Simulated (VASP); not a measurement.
## In2Te3 (space group R-3m): computed properties

These are LDA (Ceperley-Alder, Perdew-Zunger), VASP's LDA PAW potentials (set 64) (plane waves; VASP 6.6.1) values and carry that method's errors.

```json
{
  "space_group": "R-3m (166)",
  "cell": "a = 4.240 Å, b = 4.240 Å, c = 27.806 Å, α = 90.00°, β = 90.00°, γ = 120.00°",
  "volume_per_atom": "28.86 Å³/atom",
  "band gap (over mesh and band path)": "none (metal, semimetal or under 0.01 eV)",
  "density": "7.05 g/cm³"
}
```

Space group R-3m, hexagonal axes (No. 166); a = b = 4.240 Å, c = 27.806 Å, α = β = 90.00°, γ = 120.00°

```
atom  site  symmetry       x       y       z
----  ----  --------  ------  ------  ------
In      6c        3m  0.0000  0.0000  0.4009
Te      6c        3m  0.0000  0.0000  0.2115
Te      3a       -3m  0.0000  0.0000  0.0000
```
(The calculation used a cell of 5 atoms; values per cell refer to that cell.)

Unless said otherwise, spin-orbit coupling is left out, though it shifts the bands of the heavy elements here.

The structure comes from a computed database's In2Te3 entry (R-3m); how it stands against other phases isn't given here. It was relaxed first, which changed the volume by -10 %. Symmetry was kept, so distortions that lower it aren't found.
